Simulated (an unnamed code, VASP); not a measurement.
# SnS2 (1T-SnS2 monolayer) in two plane-wave programs, part 2 of 2

Aim: how closely do two programs agree when they are given the same cell, functional and k mesh?

VASP 6.6.1 and the unnamed code.

So far: Set-up; VASP: band structure, PBE with D3(BJ), spin-orbit coupling.

## (3) the unnamed code: band structure, PBE with D3(BJ), spin-orbit coupling

Level of this step: the unnamed code beside VASP: Kohn-Sham DFT, plane waves, PBE with D3(BJ), spin-orbit coupling (unnamed code).

The unnamed code runs on its fully relativistic PAW (standard-fr) files.

The same cell, functional, mesh and smearing now go to the unnamed code, which takes its cutoff from its data sets.

Contents of input.yaml:

```yaml
crystal:
  lattice:
    - [3.6605172478, 0.0, 0.0]
    - [-1.8302586239, 3.1701009276, 0.0]
    - [0.0, 0.0, 22.0]
  atoms:
    - { symbol: Sn, position: [0.0, 0.0, 0.5] }
    - { symbol: S, position: [0.3333333333, 0.6666666667, 0.432520817] }
    - { symbol: S, position: [0.6666666667, 0.3333333333, 0.567479183] }
hamiltonian:
  xc: pbe
  pseudopotentials: { kind: paw_fr }
  dispersion: d3bj
magnetization:
  noncollinear: true
  spin_orbit: true
kpoints:
  mp_grid: { grid: [9, 9, 1] }
  band_path:
    path:
      - [0.0, 0.0, 0.0]
      - [0.03846, 0.0, 0.0]
      - [0.07692, 0.0, 0.0]
      - [0.15385, 0.0, 0.0]
      - [0.19231, 0.0, 0.0]
      - [0.26923, 0.0, 0.0]
      - [0.30769, 0.0, 0.0]
      - [0.34615, 0.0, 0.0]
      - [0.42308, 0.0, 0.0]
      - [0.46154, 0.0, 0.0]
      - [0.5, 0.0, 0.0]
      - [0.48718, 0.02564, 0.0]
      - [0.47436, 0.05128, 0.0]
      - [0.44872, 0.10256, 0.0]
      - [0.4359, 0.12821, 0.0]
      - [0.41026, 0.17949, 0.0]
      - [0.39744, 0.20513, 0.0]
      - [0.37179, 0.25641, 0.0]
      - [0.35897, 0.28205, 0.0]
      - [0.34615, 0.30769, 0.0]
      - [0.33333, 0.33333, 0.0]
      - [0.30769, 0.30769, 0.0]
      - [0.25641, 0.25641, 0.0]
      - [0.23077, 0.23077, 0.0]
      - [0.20513, 0.20513, 0.0]
      - [0.15385, 0.15385, 0.0]
      - [0.12821, 0.12821, 0.0]
      - [0.07692, 0.07692, 0.0]
      - [0.05128, 0.05128, 0.0]
      - [0.0, 0.0, 0.0]
    npoints: 1
scf:
  occupations: { method: gaussian, width: 0.03 }
  n_extra_bands: 14
efield:
  axis: 3
  dipole_correction: true
  ramp_width: 0.04
output:
  forces: true
  eigenvalues: true
```

Command:

```bash
$ dft run input.yaml --threads 4 --pin off --max-ram 9216MiB --backend cpu --events-out ev --progress --plain --runs-dir out
```

Numbers of over 12 decimals in the logs are rounded to 6 here.

Log:

```text
scf.n_extra_bands = 14 over 26 filled bands (N_el = 26.0): the run solves 40 bands
Engine: dft, aarch64-unknown-linux-gnu
Pseudopotentials: kind: paw_fr
Pseudopotential: Sn, paw_fr, valence charge 14, recommended cutoff 420 eV (normal), Sn.paw#standard-fr
Pseudopotential: S, paw_fr, valence charge 6, recommended cutoff 420 eV (normal), S.paw#standard-fr
Functional definition: PBE
  parameter kappa = 0.804
  parameter beta = 0.066725
  exchange = pbe_x(kappa = kappa, mu = beta*pi^2/3)
  correlation = pbe_c(beta = beta)
non-collinear run that drives no moment, with spin-orbit: no starting moment large enough to seed its density (crystal.atoms[].spin), no starting occupations that ask for one, no magnetisation constraint and no magnetic field, so the semilocal B_xc is pinned to zero
Crystal: 3 atoms, lattice volume = 255.293 Å³
Basis set: ecut = 420 eV, 4933 PW (Γ), exchange–correlation on 50×50×300 points (8 copies of the dense FFT grid, shifted against one another)
Bands: 40, of which v1, the nominal top of the filled ones, is band 26 counted from 1 (25 counted from 0)
Symmetry: 6 space group operations + 6 with time reversal
k-points: 12 of 81 (time reversal used)
Projection manifold: j_resolved (fully-relativistic pseudo-atomic orbitals)
Non-local potential: Sn, projectors of the file, l = 0: 2, l = 1: 4, l = 2: 4, l = 3: 4
Non-local potential: S, projectors of the file, l = 0: 2, l = 1: 4, l = 2: 4
PAW form: soft (Blöchl's): semilocal exchange-correlation on the pseudo side does not see the compensation charge
PAW one-centre angular grid: Sn, 590 points (default); XC on 64 Gauss nodes
PAW one-centre angular grid: S, 110 points (default); XC on 64 Gauss nodes
Initial density: superposition of atomic densities (neutral atoms: chi_scale 0, normalization atom)
Initial wavefunctions: pseudopotential atomic-orbital guess
Functional: x = pbe(κ = 0.804, μ = 0.219515), c = pbe(β = 0.066725)
SCF iter   1: F=—  HF=-7832.826876 eV  |F-HF|=—  |Δ(HF+E_count)|=         —  Δρ=2.20e-2  dr2=1.78e0  dr2_m=0.00e0 (ungated)  ethr=3.10e-3  |M|=0.00e0 ∫|m|=0.00e0 μB  |m|>n=0.0e0 m-floor=0.0e0 τ_xc=0.0e0  β_m=0.30  p=0.000 e·Å  D=2.06e-14 V/Å  ΔV_dip=-0.00 eV  dr2_dipole=4.25e-8  V_vac-E_F(+/−)=6.47/6.47 eV  ⟨swp⟩=11.8  Hψ=3247  notcnv=0  defer=35
efield: sawtooth ramp at fractional position 0.9800 (placed from the atoms, in the widest stretch of the axis that holds none; the zero of the levels goes with the place), width 0.0400; the density the first Hamiltonian is built on has a dipole p = 0.000 e·Å; the dipole correction subtracts the counter field D = 2.06e-14 V/Å, which shifts the + side's vacuum level by -0.00 eV against the − side's; the planar-averaged density in the ramp window peaks in size at 3.5e-8 e/Å³
preconditioner: auto → none  [insulator: Δε(μ)=2.112 eV  Ē_g=16.859 eV  σ=0.030 eV  W_gap=1.00  n_scr=12 (ndim 8)  ℏωp=11.9 eV  f_vac=0.692  D(μ)=0.00/eV (n_scr^D=0)  ε∞_Penn≈1.5]
SCF iter   2: F=—  HF=-7832.360366 eV  |F-HF|=—  |Δ(HF+E_count)|=   4.67e-1  Δρ=1.18e-2  dr2=2.98e-1  dr2_m=0.00e0 (ungated)  ethr=3.10e-3  |M|=0.00e0 ∫|m|=0.00e0 μB  |m|>n=0.0e0 m-floor=0.0e0 τ_xc=0.0e0  β_m=0.37  p=0.000 e·Å  D=7.36e-5 V/Å  ΔV_dip=-0.00 eV  dr2_dipole=2.04e-7  V_vac-E_F(+/−)=6.37/6.37 eV  ⟨swp⟩=3.2  Hψ=856  notcnv=0  defer=100
SCF iter   3: F=—  HF=-7832.314654 eV  |F-HF|=—  |Δ(HF+E_count)|=   4.57e-2  Δρ=5.91e-3  dr2=5.36e-2  dr2_m=0.00e0 (ungated)  ethr=1.14e-3  |M|=0.00e0 ∫|m|=0.00e0 μB  |m|>n=0.0e0 m-floor=0.0e0 τ_xc=0.0e0  β_m=0.42  p=-0.000 e·Å  D=-2.15e-4 V/Å  ΔV_dip=0.00 eV  dr2_dipole=2.28e-6  V_vac-E_F(+/−)=5.92/5.92 eV  ⟨swp⟩=2.3  Hψ=577  notcnv=0  defer=100
SCF iter   4: F=—  HF=-7832.314288 eV  |F-HF|=—  |Δ(HF+E_count)|=   3.66e-4  Δρ=2.38e-3  dr2=7.68e-3  dr2_m=0.00e0 (ungated)  ethr=2.06e-4  |M|=0.00e0 ∫|m|=0.00e0 μB  |m|>n=0.0e0 m-floor=0.0e0 τ_xc=0.0e0  β_m=0.52  p=0.001 e·Å  D=6.75e-4 V/Å  ΔV_dip=-0.01 eV  dr2_dipole=2.36e-5  V_vac-E_F(+/−)=5.96/5.97 eV  ⟨swp⟩=2.4  Hψ=584  notcnv=0  defer=100
SCF iter   5: F=—  HF=-7832.315389 eV  |F-HF|=—  |Δ(HF+E_count)|=   1.10e-3  Δρ=4.44e-4  dr2=3.74e-3  dr2_m=0.00e0 (ungated)  ethr=2.95e-5  |M|=0.00e0 ∫|m|=0.00e0 μB  |m|>n=0.0e0 m-floor=0.0e0 τ_xc=0.0e0  β_m=0.35  p=-0.006 e·Å  D=-4.11e-3 V/Å  ΔV_dip=0.09 eV  dr2_dipole=8.65e-4  V_vac-E_F(+/−)=5.98/5.89 eV  ⟨swp⟩=2.4  Hψ=682  notcnv=0  defer=100
SCF iter   6: F=—  HF=-7832.314873 eV  |F-HF|=—  |Δ(HF+E_count)|=   5.16e-4  Δρ=2.11e-4  dr2=8.12e-5  dr2_m=0.00e0 (ungated)  ethr=1.44e-5  |M|=0.00e0 ∫|m|=0.00e0 μB  |m|>n=0.0e0 m-floor=0.0e0 τ_xc=0.0e0  β_m=0.50  p=0.001 e·Å  D=3.63e-4 V/Å  ΔV_dip=-0.01 eV  dr2_dipole=5.68e-6  V_vac-E_F(+/−)=5.94/5.94 eV  ⟨swp⟩=2.0  Hψ=486  notcnv=0  defer=100
SCF iter   7: F=—  HF=-7832.314876 eV  |F-HF|=—  |Δ(HF+E_count)|=   3.32e-6  Δρ=7.16e-5  dr2=1.28e-5  dr2_m=0.00e0 (ungated)  ethr=3.12e-7  |M|=0.00e0 ∫|m|=0.00e0 μB  |m|>n=0.0e0 m-floor=0.0e0 τ_xc=0.0e0  β_m=0.49  p=0.000 e·Å  D=7.09e-5 V/Å  ΔV_dip=-0.00 eV  dr2_dipole=2.06e-7  V_vac-E_F(+/−)=5.94/5.94 eV  ⟨swp⟩=2.0  Hψ=774  notcnv=0  defer=100
SCF iter   8: F=—  HF=-7832.314878 eV  |F-HF|=—  |Δ(HF+E_count)|=   2.12e-6  Δρ=2.77e-5  dr2=1.73e-6  dr2_m=0.00e0 (ungated)  ethr=4.94e-8  |M|=0.00e0 ∫|m|=0.00e0 μB  |m|>n=0.0e0 m-floor=0.0e0 τ_xc=0.0e0  β_m=0.75  p=0.000 e·Å  D=1.14e-5 V/Å  ΔV_dip=-0.00 eV  dr2_dipole=8.18e-9  V_vac-E_F(+/−)=5.94/5.94 eV  ⟨swp⟩=2.3  Hψ=570  notcnv=0  defer=100
SCF iter   9: F=-7832.314878 eV  HF=-7832.314878 eV  |F-HF|=1.40e-8  |Δ(HF+E_count)|=   1.55e-8  Δρ=3.21e-6  dr2=2.77e-8  dr2_m=0.00e0 (ungated)  ethr=3.85e-10  |M|=0.00e0 ∫|m|=0.00e0 μB  |m|>n=0.0e0 m-floor=0.0e0 τ_xc=0.0e0  p=0.000 e·Å  D=8.95e-6 V/Å  ΔV_dip=-0.00 eV  dr2_dipole=5.54e-10  V_vac-E_F(+/−)=5.94/5.94 eV  ⟨swp⟩=17.2  Hψ=3571  notcnv=0
SCF 1 converged in 9 iterations: F = -7832.314878 eV  dr2 = 2.77e-8
  greatest PAW one-centre occupation: 0.993 electrons in one spin orbital (limit 2), on the Sn atom at site 0 (counted from 0), in its partial waves of l = 2
NSCF: frozen V_eff on 30 k-points
efield: sawtooth ramp at fractional position 0.9800 (kept from the solve that this one continues, or follows in the run), width 0.0400; the density the first Hamiltonian is built on has a dipole p = 0.000 e·Å; the dipole correction subtracts the counter field D = 8.95e-6 V/Å, which shifts the + side's vacuum level by -0.00 eV against the − side's; the planar-averaged density in the ramp window peaks in size at 7.0e-8 e/Å³
SCF converged after 9 iterations
Magnetization: |M| = 0.0000 μB,  M = (+0.0000, +0.0000, +0.0000) μB
Absolute magnetization: 0.0000 μB (∫|m|)
  site 0: m = (+0.0000, +0.0000, +0.0000) μB, |m| = 0.0000 μB  (R = 1.07 Å)
  site 1: m = (+0.0000, +0.0000, +0.0000) μB, |m| = 0.0000 μB  (R = 1.07 Å)
  site 2: m = (+0.0000, +0.0000, +0.0000) μB, |m| = 0.0000 μB  (R = 1.07 Å)
Free energy (F): -7832.314878 eV
Harris-Foulkes:  -7832.314878 eV  (|F-HF|=1.40e-8)
Internal energy: -7832.314878 eV  (E = F + TS)
E sigma→0 (E₀):  -7832.314878 eV
Fermi energy:    -2.452510 eV
Dipole field:    D = -0.000019 V/Å  (p = -0.000027 e·Å, saw-weighted, corrected)
Work function:   Φ+ = 5.9401 eV   Φ− = 5.9397 eV
Levels:          The Fermi level and band energies are counted from a zero that moves with the ramp; work functions are not
--- Per-component energies (eV) ---
  E_band       = -367.912683
  E_kinetic    = 400.172400
  E_local      = -14151.173246  (includes V_loc(G=0)·N_el)
  E_nonlocal   = 27.153627
  E_hartree    = 6999.713016
  E_xc         = -574.641850
  E_vxc        = -268.370788  (∫ρ·V_xc dr)
  E_paw        = -5345.537357  (= ΣΔE_a)
  E_vpaw       = -375.124231  (= ΣTr[D̂ρ^β])
  E_aug_tail   = 0.000003  (compensation charges beyond the density's cutoff)
  E_efield     = 0.000000  (sawtooth field / dipole correction)
  E_vefield    = 0.000000  (∫n·V_field dr)
  E_ewald      = 4812.696470
  E_disp       = -0.697941  (pairwise vdW)
  E_smearing   = -0.000000  (= −TS)
  E_closure    = 0.000000  (closes the sum)
  Σ components = -7832.314878   (vs F -7832.314878, Δ=0.00e0)
--- Forces (eV/Å), atoms counted from 1 ---
  atom   1  Sn    -0.00000000    -0.00000000    -0.00005762
  atom   2  S      0.00000000     0.00000000    -0.00589805
  atom   3  S      0.00000000    -0.00000000     0.00597769
  max |Σ_I F_I| component: 2.20e-5 eV/Å
--- Band table (eV; the first three rows and the last of 12) ---
  k-point 0: bands = [... 22 lower, -3.3807, -3.3807, -3.3344, -3.3344, -0.8196, -0.8196, 0.5587, 0.5587, ... 10 higher]
  k-point 1: bands = [... 22 lower, -3.8577, -3.8577, -3.2717, -3.2717, -0.3903, -0.3903, 1.1430, 1.1430, ... 10 higher]
  k-point 2: bands = [... 22 lower, -3.9349, -3.9349, -3.3111, -3.3111, -0.5064, -0.5064, 1.5683, 1.5683, ... 10 higher]
  k-point 11: bands = [... 22 lower, -3.9362, -3.9361, -3.9256, -3.9255, -0.6067, -0.6067, 2.7249, 2.7250, ... 10 higher]
```

It took 24 s on 4 threads of Arm Neoverse V1, shared host; peak memory 1.1 GiB; 90 s of CPU time.

## (4) Side by side

Known differences besides the PAW data sets themselves: spin-orbit coupling enters by fully relativistic files in the unnamed code and inside the spheres in VASP; the data sets hold 26 valence electrons in the unnamed code (fully relativistic PAW (standard-fr) files) and 16 in VASP; the cutoff is 420 eV in the unnamed code and 350 eV in VASP (PREC = Normal). Total energies have different zeros and are not compared.

Compared:

```
                     quantity  unnamed  VASP  difference
gap over the path points (eV)   1.575  1.579      -0.004
```

Levels at points of the path, from each program's valence-band top (eV; 8 filled, then empty):

```
k (reciprocal lattice)                                                                        unnamed                                                                           VASP
     0.000 0.000 0.000  -0.53 -0.53 -0.40 -0.40 -0.11 -0.11 -0.07 -0.07 2.45 2.45 3.83 3.83 5.28 5.28  -0.52 -0.52 -0.40 -0.40 -0.12 -0.12 -0.07 -0.07 2.47 2.47 3.84 3.84 5.31 5.31
     0.038 0.000 0.000  -0.63 -0.63 -0.50 -0.50 -0.15 -0.15 -0.06 -0.06 2.53 2.53 3.93 3.93 5.28 5.28  -0.63 -0.63 -0.49 -0.49 -0.15 -0.15 -0.06 -0.06 2.55 2.55 3.94 3.94 5.30 5.30
     0.077 0.000 0.000  -0.83 -0.83 -0.65 -0.65 -0.34 -0.34 -0.03 -0.03 2.71 2.71 4.17 4.17 5.26 5.26  -0.83 -0.83 -0.65 -0.65 -0.34 -0.34 -0.03 -0.03 2.73 2.73 4.19 4.19 5.28 5.28
     0.154 0.000 0.000    -1.08 -1.08 -0.94 -0.94 -0.76 -0.76 0.00 0.00 2.97 2.97 4.61 4.61 5.53 5.53    -1.07 -1.07 -0.94 -0.94 -0.76 -0.76 0.00 0.00 2.98 2.98 4.63 4.63 5.55 5.55
     0.192 0.000 0.000  -1.33 -1.33 -1.22 -1.22 -0.71 -0.71 -0.02 -0.02 2.90 2.90 4.74 4.74 5.84 5.84  -1.33 -1.33 -1.22 -1.22 -0.71 -0.71 -0.02 -0.02 2.91 2.91 4.77 4.77 5.86 5.86
     0.269 0.000 0.000  -1.83 -1.83 -1.62 -1.62 -0.60 -0.60 -0.09 -0.09 2.48 2.48 4.93 4.93 6.18 6.18  -1.84 -1.84 -1.62 -1.62 -0.61 -0.61 -0.09 -0.09 2.49 2.49 4.95 4.95 6.20 6.20
     0.308 0.000 0.000  -1.99 -1.99 -1.78 -1.78 -0.56 -0.56 -0.14 -0.14 2.24 2.24 4.94 4.94 6.19 6.19  -2.00 -2.00 -1.78 -1.78 -0.57 -0.57 -0.14 -0.14 2.25 2.25 4.96 4.96 6.21 6.21
     0.346 0.000 0.000  -2.09 -2.09 -1.92 -1.92 -0.53 -0.53 -0.18 -0.18 2.02 2.02 4.91 4.91 6.16 6.16  -2.09 -2.09 -1.91 -1.91 -0.54 -0.54 -0.18 -0.18 2.02 2.02 4.93 4.93 6.17 6.17
     0.423 0.000 0.000  -2.19 -2.19 -2.02 -2.02 -0.52 -0.52 -0.24 -0.24 1.69 1.69 4.81 4.81 6.14 6.14  -2.19 -2.19 -2.03 -2.03 -0.53 -0.53 -0.24 -0.24 1.69 1.69 4.83 4.83 6.16 6.16
     0.462 0.000 0.000  -2.23 -2.23 -2.02 -2.02 -0.52 -0.52 -0.26 -0.26 1.60 1.60 4.77 4.77 6.19 6.19  -2.22 -2.22 -2.03 -2.03 -0.53 -0.53 -0.26 -0.26 1.61 1.61 4.79 4.79 6.21 6.21
```

At this near-relaxed geometry the largest component of a force difference is 10 meV/Å. Among the levels compared (up to four filled and three empty ones at each point), filled levels agree within 11 meV and empty ones within 27 meV.

## (5) Outcome

* difference in gap over the path points (band structure, PBE with D3(BJ), spin-orbit coupling): -0.0040 eV

In words: The difference in gap over the path points is -0.0040 eV (band structure, PBE with D3(BJ), spin-orbit coupling), within the 0.08 eV picked in this series as the mark of a large difference. 2 further runs on this material are not shown. How closely two codes agree says nothing of how well the functional describes the real material.

[Lines on the potential files, build, host, timing and source positions are cut from VASP's logs without a mark.]

[Logs are printed without paths, hosts, clocks, repeated set-up lines and the standing remarks that a program may print on its own settings, such as how far it seeks lower states.]

[Hosts, paths, dates, database ids (printed as entryN), source tags and the programs' standing remarks are cut or masked in the printed files.]
